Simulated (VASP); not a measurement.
Input:

```
ZrO2
1.0
    0.00000     2.51619     2.51619
    2.51619     0.00000     2.51619
    2.51619     2.51619     0.00000
Zr O
1 2
Direct
  0.00000   0.00000   0.00000
  0.25000   0.25000   0.25000
  0.75000   0.75000   0.75000
```

All values below come from LDA (Ceperley-Alder, Perdew-Zunger), VASP's LDA PAW potentials (set 64) (plane waves; VASP). Settings: 600 eV cut-off, 10×10×10 Γ-centred mesh, Gaussian smearing of 0.050 eV, potentials Zr_sv O.

Each row applies one change to this cell, which was relaxed at other settings and keeps the small stress of the first row; at a fixed cut-off the stress holds a Pulay part, so it need not integrate to ΔE exactly. Stress is in GPa, positive when the cell is compressed; gaps are those on the k-mesh, and 0.00 means metallic.

```json
[
 {"change": "none", "ΔE (meV/atom)": "0.0", "σxx": "-0.42", "σyy": "-0.42", "σzz": "-0.42", "largest shear component, with its sign (GPa)": "0.00", "largest force (eV/Å)": "0.000", "gap (eV)": "3.32"},
 {"change": "shear strain γ_xy = +0.5 % with the ions relaxed", "ΔE (meV/atom)": "0.1", "σxx": "-0.40", "σyy": "-0.40", "σzz": "-0.40", "largest shear component, with its sign (GPa)": "-0.37", "largest force (eV/Å)": "0.002", "gap (eV)": "3.32"},
 {"change": "shear strain γ_xy = -0.5 % with the ions relaxed", "ΔE (meV/atom)": "0.1", "σxx": "-0.40", "σyy": "-0.40", "σzz": "-0.40", "largest shear component, with its sign (GPa)": "0.37", "largest force (eV/Å)": "0.002", "gap (eV)": "3.32"},
 {"change": "shear strain γ_xy = +1.0 % with the ions relaxed", "ΔE (meV/atom)": "0.2", "σxx": "-0.38", "σyy": "-0.38", "σzz": "-0.39", "largest shear component, with its sign (GPa)": "-0.74", "largest force (eV/Å)": "0.004", "gap (eV)": "3.32"},
 {"change": "shear strain γ_xy = -1.0 % with the ions relaxed", "ΔE (meV/atom)": "0.2", "σxx": "-0.38", "σyy": "-0.38", "σzz": "-0.39", "largest shear component, with its sign (GPa)": "0.74", "largest force (eV/Å)": "0.004", "gap (eV)": "3.32"},
 {"change": "shear strain γ_xy = +1.5 % with the ions relaxed", "ΔE (meV/atom)": "0.5", "σxx": "-0.37", "σyy": "-0.37", "σzz": "-0.38", "largest shear component, with its sign (GPa)": "-1.10", "largest force (eV/Å)": "0.000", "gap (eV)": "3.32"},
 {"change": "shear strain γ_xy = -1.5 % with the ions relaxed", "ΔE (meV/atom)": "0.5", "σxx": "-0.37", "σyy": "-0.37", "σzz": "-0.38", "largest shear component, with its sign (GPa)": "1.10", "largest force (eV/Å)": "0.000", "gap (eV)": "3.32"},
 {"change": "shear strain γ_xy = +2.0 % with the ions relaxed", "ΔE (meV/atom)": "1.0", "σxx": "-0.34", "σyy": "-0.34", "σzz": "-0.36", "largest shear component, with its sign (GPa)": "-1.47", "largest force (eV/Å)": "0.000", "gap (eV)": "3.32"},
 {"change": "shear strain γ_xy = -2.0 % with the ions relaxed", "ΔE (meV/atom)": "1.0", "σxx": "-0.34", "σyy": "-0.34", "σzz": "-0.36", "largest shear component, with its sign (GPa)": "1.47", "largest force (eV/Å)": "0.000", "gap (eV)": "3.32"},
 {"change": "shear strain γ_xy = +2.5 % with the ions relaxed", "ΔE (meV/atom)": "1.5", "σxx": "-0.30", "σyy": "-0.30", "σzz": "-0.33", "largest shear component, with its sign (GPa)": "-1.84", "largest force (eV/Å)": "0.001", "gap (eV)": "3.32"},
 {"change": "shear strain γ_xy = -2.5 % with the ions relaxed", "ΔE (meV/atom)": "1.5", "σxx": "-0.30", "σyy": "-0.30", "σzz": "-0.33", "largest shear component, with its sign (GPa)": "1.83", "largest force (eV/Å)": "0.001", "gap (eV)": "3.32"},
 {"change": "shear strain γ_xy = +3.0 % with the ions relaxed", "ΔE (meV/atom)": "2.2", "σxx": "-0.26", "σyy": "-0.26", "σzz": "-0.30", "largest shear component, with its sign (GPa)": "-2.21", "largest force (eV/Å)": "0.001", "gap (eV)": "3.32"},
 {"change": "shear strain γ_xy = -3.0 % with the ions relaxed", "ΔE (meV/atom)": "2.2", "σxx": "-0.26", "σyy": "-0.26", "σzz": "-0.30", "largest shear component, with its sign (GPa)": "2.21", "largest force (eV/Å)": "0.001", "gap (eV)": "3.32"}
]
```

Failed runs are left out, and for metals the shear rows, which the mesh's noise covers.

The compound is ZrO2 in the fluorite structure, the high-temperature cubic form, which is unstable at 0 K; the monoclinic form is the stable one.
